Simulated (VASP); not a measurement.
The system is GaF.

```xyz
2
Lattice="0.0000 2.5770 2.5770 2.5770 0.0000 2.5770 2.5770 2.5770 0.0000" Properties=species:S:1:pos:R:3 pbc="T T T"
Ga    1.2885    1.2885    1.2885
F     0.0000    0.0000    0.0000
```

The cell was built by a generator and needn't be a form met in nature.

```yaml
Program: VASP 6.6.1
Task: relaxation of cell and atoms
Functional: PBE
Potentials_or_basis: VASP PAW PBE potentials, release 64 (Ga, F)
Cutoff: 580 eV
k_mesh: 9 × 9 × 9
Occupations: fermi-dirac, width 0.05 eV
Spin: no spin polarisation
```

At the start: pressure 13.3 GPa; volume 17.11 Å³/atom.

Problem. How do energy, volume and symmetry change on relaxing?

Solution. Over 4 steps the energy falls by 174.0 meV/atom and the volume is 22.29 Å³/atom (+30.3 %); space group F-43m (No. 216, to 0.05 Å).

The path:
| step | energy change (eV) | largest force (eV/Å) | pressure (GPa) | volume (Å³) |
| --- | --- | --- | --- | --- |
| 1 | 0.0000 | 0.0000 | 13.26 | 34.23 |
| 2 | -0.3287 | 0.0000 | 2.31 | 41.73 |
| 3 | -0.3441 | 0.0000 | -0.93 | 45.89 |
| 4 | -0.3480 | 0.0000 | -0.03 | 44.59 |

Final structure:
```xyz
2
Lattice="0.0000 2.8145 2.8145 2.8145 0.0000 2.8145 2.8145 2.8145 0.0000" Properties=species:S:1:pos:R:3 pbc="T T T"
Ga    1.4072    1.4072    1.4072
F     0.0000    0.0000    0.0000
```

Caveat: the volume moved by over 15 % at a fixed basis, so the end points are rough.

Time and hardware: the PBE cell relaxation behind this (2 atoms in its input) took 22 s of wall time on one MPI rank of Intel Xeon 6975P-C (Granite Rapids). The command was `mpirun -np 1 vasp_std > vasp.out`. The host was shared with other jobs, which can slow a run.
